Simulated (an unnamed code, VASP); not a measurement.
# SiS2 (1T-SiS2 bilayer, AA): VASP beside the unnamed code, part 2 of 2

One calculation is typed for both programs; each brings its own data sets. How far apart do they land? Of the first pair: The structure shown is the start of the unnamed-code relaxation below; VASP solves that cell, so the two are compared at the walk's first step.

VASP 6.6.1 and the unnamed code.

So far: The structure; the unnamed code: relaxation, PBE with D3(BJ); VASP: single point, PBE with D3(BJ), start cell, pair 1.

**3. VASP: single point, PBE with D3(BJ), start cell, pair 1 (continued)**

Level of this step: PBE with D3(BJ); plane waves and PAW (S, Si) (VASP).

Numbers of over 12 decimals in the logs are rounded to 6 here.

Parts of OUTCAR (step 3):

```text
ion  position               nearest neighbor table
   1  0.667  0.333  0.426-   5 2.10   5 2.10   5 2.10   2 2.61   2 2.61   2 2.61
   2  0.333  0.667  0.466-   5 2.10   5 2.10   5 2.10   1 2.61   1 2.61   1 2.61
   3  0.667  0.333  0.534-   6 2.10   6 2.10   6 2.10   4 2.61   4 2.61   4 2.61
   4  0.333  0.667  0.574-   6 2.10   6 2.10   6 2.10   3 2.61   3 2.61   3 2.61
   5  0.000  0.000  0.446-   2 2.10   2 2.10   1 2.10   1 2.10   2 2.10   1 2.10
   6  0.000  0.000  0.554-   4 2.10   4 2.10   4 2.10   3 2.10   3 2.10   3 2.10

  LATTYP: Found a hexagonal cell.
 ALAT       =     3.3000000000
 C/A-ratio  =    13.3871845455

 Subroutine GETGRP returns: Found 12 space group operations
 (whereof 12 operations were pure point group operations)

The static configuration has the point symmetry D_3d.

 Found     19 irreducible k-points:

   k-points           NKPTS =     19   k-points in BZ     NKDIM =     19   number of bands    NBANDS=     22

   dimension x,y,z NGX =    24 NGY =   24 NGZ =  288
   dimension x,y,z NGXF=    48 NGYF=   48 NGZF=  576

   ENCUT  =  400.0 eV  29.40 Ry    5.42 a.u.   5.38  5.38 72.04*2*pi/ulx,y,z

   NELECT =      32.0000    total number of electrons

 k-points in reciprocal lattice and weights: Automatic mesh
   0.00000000  0.00000000  0.00000000       0.007
   0.08333333  0.00000000  0.00000000       0.042
   0.16666667  0.00000000  0.00000000       0.042
   0.25000000  0.00000000  0.00000000       0.042
   0.33333333  0.00000000  0.00000000       0.042
   0.41666667  0.00000000  0.00000000       0.042
   0.50000000  0.00000000  0.00000000       0.021
   0.08333333  0.08333333  0.00000000       0.042
   0.16666667  0.08333333  0.00000000       0.083
[...]
0.33333333  0.25000000  0.00000000       0.083
   0.33333333  0.33333333  0.00000000       0.014

 dipolmoment           0.000000      0.000000      0.000005 electrons x Angstroem

 average (electrostatic) potential at core
       1 -94.3256       2 -94.3221       3 -94.3220       4 -94.3255       5 -92.5334
       6 -92.5333

 E-fermi :  -1.9437

 k-point     1 :       0.0000    0.0000    0.0000
  band No.  band energies     occupation
    ...
     12      -5.7656      2.00000
     13      -5.7613      2.00000
     14      -5.7613      2.00000
     15      -3.7042      2.00000
     16      -2.8310      2.00000
     17       0.0061      0.00000
     18       0.1745      0.00000
     19       0.1820      0.00000
     20       0.4050      0.00000
     21       1.7045      0.00000
    ...

 k-point     2 :       0.0833    0.0000    0.0000
  band No.  band energies     occupation
    ...
     12      -5.7049      2.00000
     13      -5.1831      2.00000
     14      -5.1691      2.00000
     15      -3.3468      2.00000
     16      -2.4939      1.99997
     17       0.3145      0.00000
     18       0.4843      0.00000
     19       0.6477      0.00000
     20       0.6652      0.00000
     21       1.4816      0.00000
    ...

 k-point     3 :       0.1667    0.0000    0.0000
  band No.  band energies     occupation
    ...
     12      -6.0262      2.00000
     13      -4.5655      2.00000
     14      -4.5128      2.00000
     15      -3.1206      2.00000
     16      -2.3714      1.99961
     17       0.0503      0.00000
     18       0.4593      0.00000
     19       1.1524      0.00000
     20       1.1865      0.00000
     21       1.8100      0.00000
    ...

 Edisp (eV)   -1.99634

  Total      25.13200    25.13200    22.84106     0.00000     0.00000     0.00000
  in kB      96.64423    96.64424    87.83448     0.00000     0.00000     0.00000
  external pressure =       93.71 kB  Pullay stress =        0.00 kB

  energy-cutoff  :      400.00
  volume of cell :      416.64
      direct lattice vectors                 reciprocal lattice vectors
     3.300000000  0.000000000  0.000000000     0.303030303  0.174954617  0.000000000
    -1.650000000  2.857884000  0.000000000     0.000000000  0.349909234  0.000000000
     0.000000000  0.000000000 44.177709000     0.000000000  0.000000000  0.022635850

 POSITION                                       TOTAL-FORCE (eV/Angst)
 -----------------------------------------------------------------------------------
      1.65000      0.95263     18.80000         0.000000      0.000000     -6.290898
     -0.00000      1.90526     20.58885         0.000000     -0.000000      6.160651
      1.65000      0.95263     23.58885        -0.000000      0.000000     -6.160651
     -0.00000      1.90526     25.37771         0.000000     -0.000000      6.290898
      0.00000      0.00000     19.69443        -0.000000      0.000000      0.038735
      0.00000      0.00000     24.48328         0.000000      0.000000     -0.038735
 -----------------------------------------------------------------------------------
    total drift:                                0.000000     -0.000000      0.000854

  FREE ENERGIE OF THE ION-ELECTRON SYSTEM (eV)
  ---------------------------------------------------
  free  energy   TOTEN  =       -26.7284395829 eV

  energy  without entropy=      -26.7283799630  energy(sigma->0) =      -26.72840977

 vacuum level on the upper side and lower side of the slab         2.950         2.950

 total charge
# of ion       s       p       d       tot
------------------------------------------
    1        1.350   2.565   0.000   3.915
    2        1.351   2.569   0.000   3.920
    3        1.351   2.569   0.000   3.920
    4        1.350   2.565   0.000   3.915
    5        0.681   0.993   0.000   1.675
    6        0.681   0.993   0.000   1.675
--------------------------------------------------
tot          6.766  12.253   0.000  19.019

[... 3 further parts left out ...]
```

**4. Comparison**

Known differences besides the potentials themselves: the unnamed code cuts the interaction across the vacuum, VASP repeats the sheet with a dipole correction (LDIPOL); the cutoff is 420 eV in the unnamed code and 400 eV in VASP. Total energies have different zeros and are not compared.

Forces (eV/Å; atoms numbered as in POSCAR):

```csv
atom,"unnamed code x, y, z","VASP x, y, z"
S1,"0.000, 0.000, -6.327","0.000, 0.000, -6.291"
S2,"0.000, 0.000, 6.195","0.000, 0.000, 6.161"
S3,"0.000, 0.000, -6.195","0.000, 0.000, -6.161"
S4,"0.000, 0.000, 6.327","0.000, 0.000, 6.291"
Si5,"0.000, 0.000, 0.041","0.000, 0.000, 0.039"
Si6,"0.000, 0.000, -0.041","0.000, 0.000, -0.039"
```

The forces differ by 17 meV/Å r.m.s., which is 0.6 % of the r.m.s. force of 2.935 eV/Å (both taken over all components). VASP's last cycles still show a density residual of 2e-02, so its state may not be settled. Where the cell holds vacuum, a pressure given here is an average over it and none of the material.

**5. The unnamed code: relaxation, PBE with D3(BJ)**

This run makes the geometry at which the two programs are then compared.

The structure compared here is the end of the unnamed-code relaxation.

This is the run of step 2 again, met here at its other cell.

**6. VASP: single point, PBE with D3(BJ), relaxed cell, pair 2**

The same cell, functional, mesh and smearing now go to VASP, with its own data sets.

INCAR reads:

```
SYSTEM = SiS2
PREC = Accurate
ENCUT = 400
EDIFF = 1E-06
NELM = 120
ISMEAR = -1
SIGMA = 0.05
LREAL = .FALSE.
ALGO = Normal
GGA = PE
IVDW = 12
NBANDS = 22
LORBIT = 11
LWAVE = .FALSE.
LCHARG = .FALSE.
ISIF = 2
LDIPOL = .TRUE.
IDIPOL = 3
DIPOL = 0.5 0.5 0.5
LVHAR = .TRUE.
LASPH = .TRUE.
GGA_COMPAT = .FALSE.
EFERMI = MIDGAP
NELMDL = -8
KPAR = 2
```

POSCAR reads:

```
SiS2
1.0
    3.2701054127      0.0000000000      0.0000000000
   -1.6350527064      2.8319943605      0.0000000000
    0.0000000000      0.0000000000     44.1777087641
S Si
4 2
Direct
    0.6666666667      0.3333333333      0.4047321229
    0.3333333333      0.6666666667      0.4646862175
    0.6666666667      0.3333333333      0.5353137825
    0.3333333333      0.6666666667      0.5952678771
    0.0000000000      0.0000000000      0.4347335834
    0.0000000000      0.0000000000      0.5652664166
```

KPOINTS reads:

```
Automatic mesh
0
Gamma
12 12 1
0 0 0
```

PAW data sets: S and Si (PBE family, release 64).

The run is started by

```bash
$ mpirun -np 2 vasp_std
```

What it wrote:

```text
[... set-up lines as in an earlier step ...]
 entering main loop
       N       E                     dE             d eps       ncg     rms          rms(c)
DAV:   1     0.251038512904E+03    0.25104E+03   -0.92588E+03   868   0.857E+02
DAV:   2     0.557008116321E+01   -0.24547E+03   -0.23378E+03  1304   0.187E+02
DAV:   3    -0.298210281420E+02   -0.35391E+02   -0.34905E+02  1060   0.842E+01
DAV:   4    -0.310985472191E+02   -0.12775E+01   -0.12725E+01  1208   0.187E+01
[...]
DAV:  24    -0.305752164782E+02   -0.28099E-05   -0.66792E-08   670   0.744E-04    0.860E-04
DAV:  25    -0.305752197791E+02   -0.33009E-05   -0.66159E-08   664   0.714E-04    0.206E-04
DAV:  26    -0.305752207710E+02   -0.99193E-06   -0.24715E-08   634   0.454E-04
   1 F= -.32364888E+02 E0= -.32364888E+02  d E =-.171542E-06
```

Parts of OUTCAR (step 6):

```text
 Edisp (eV)   -1.78967

  Total      -0.17231    -0.17231    -0.15387     0.00000    -0.00000     0.00000
  in kB      -0.67478    -0.67478    -0.60256     0.00000    -0.00000     0.00000
  external pressure =       -0.65 kB  Pullay stress =        0.00 kB

 POSITION                                       TOTAL-FORCE (eV/Angst)
 -----------------------------------------------------------------------------------
      1.63505      0.94400     17.88014        -0.000000     -0.000000      0.021589
     -0.00000      1.88800     20.52877         0.000000     -0.000000     -0.021629
      1.63505      0.94400     23.64894        -0.000000      0.000000      0.021629
     -0.00000      1.88800     26.29757         0.000000      0.000000     -0.021589
      0.00000      0.00000     19.20553         0.000000      0.000000      0.000208
      0.00000      0.00000     24.97218        -0.000000     -0.000000     -0.000208
 -----------------------------------------------------------------------------------
    total drift:                               -0.000000      0.000000      0.000000

  FREE ENERGIE OF THE ION-ELECTRON SYSTEM (eV)
  ---------------------------------------------------
  free  energy   TOTEN  =       -32.3648879544 eV

  energy  without entropy=      -32.3648877828  energy(sigma->0) =      -32.36488787

[... 1 part as in an earlier step ...]

[... 2 further parts left out ...]
[key lines of the parts left out:]
E-fermi :  -2.5995
```

**7. Differences**

Compared:

```csv
quantity,unnamed code,VASP,difference
gap on the k mesh (eV),1.375,1.375,0.000
```

The largest component of a force difference here is 20 meV/Å. A gap on the mesh is an upper bound, since the band edges may lie between its points. Where the cell holds vacuum, a pressure given here is an average over it and none of the material.

**8. Summary of results**

- r.m.s. force difference (single point, PBE with D3(BJ), start cell, pair 1): 0.57 % of the r.m.s. force
- difference in gap on the k mesh (single point, PBE with D3(BJ), relaxed cell, pair 2): -1.0e-4 eV
- r.m.s. force difference (single point, PBE with D3(BJ), relaxed cell, pair 2): 9.3 meV/Å

What this shows: The r.m.s. force difference is 9.3 meV/Å (single point, PBE with D3(BJ), relaxed cell, pair 2), within the 12 meV/Å picked in this series as the mark of a large difference. How closely two codes agree says nothing of how well the functional describes the real material.

[Lines on the potential files, build, host, timing and source positions are cut from VASP's logs without a mark.]

[Logs are printed without paths, hosts, clocks, repeated set-up lines and the standing remarks that a program may print on its own settings, such as how far it seeks lower states.]

[Hosts, paths, dates, database ids (printed as entryN), source tags and the programs' standing remarks are cut or masked in the printed files.]

[VASP runs that did not converge can be left out without a line of their own.]
